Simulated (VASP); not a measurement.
A convergence study with VASP on PbI2 (space group no. 164 when undisturbed): a few settings are varied, all else stays as given below, so the limit is that of these other settings. One atom is moved off its site, so that forces are finite.

```
PbI2
1.0
    2.29140    -3.96882     0.00000
    2.29140     3.96882     0.00000
    0.00000     0.00000     7.01490
Pb I
1 2
Direct
  0.00000   0.00000   0.00713
  0.33333   0.66667   0.26800
  0.66667   0.33333   0.73200
```

Computed with PBE GGA, VASP's PBE PAW potentials (set 64) (plane waves; VASP). The last row used: 300 eV cut-off, 18×18×10 Γ-centred mesh shifted by (0.5, 0.5, 0.5), Fermi-Dirac smearing of 0.010 eV, potentials Pb_d I.

```csv
setting,E (eV/atom),pressure (GPa),largest force (eV/Å),irreducible k-points
2×2×1 mesh,…,…,…,2
2×2×2 mesh,-2.8781,0.72,0.272,3
3×3×2 mesh,-2.8562,0.90,0.260,6
4×4×2 mesh,-2.8563,0.88,0.257,10
4×4×3 mesh,-2.8560,0.89,0.257,16
5×5×3 mesh,…,0.89,0.257,24
6×6×4 mesh,-2.8555,0.89,0.256,42
7×7×4 mesh,-2.8555,0.89,0.256,56
8×8×5 mesh,-2.8555,0.89,0.256,92
9×9×5 mesh,-2.8555,0.89,0.256,115
10×10×6 mesh,-2.8555,0.89,0.256,165
11×11×6 mesh,-2.8555,0.89,0.256,198
12×12×7 mesh,-2.8555,0.89,0.256,276
13×13×8 mesh,-2.8555,0.89,0.256,364
15×15×9 mesh,-2.8555,0.89,0.256,544
16×16×9 mesh,-2.8555,0.89,0.256,616
18×18×10 mesh,-2.8555,0.89,0.256,855
```

Q: Fill in the missing entries.

A: 
- 5×5×3 mesh, E (eV/atom): -2.8556
- 2×2×1 mesh, E (eV/atom): -2.8449
- 2×2×1 mesh, pressure (GPa): 1.11
- 2×2×1 mesh, largest force (eV/Å): 0.263

Left out are rungs that failed or repeat a setting and relaxations that didn't move; long series are thinned to 24 rows.

The structure is a typed PbI2 crystal (space group no. 164). The cell was not relaxed at this level, it is distorted from the ideal structure.
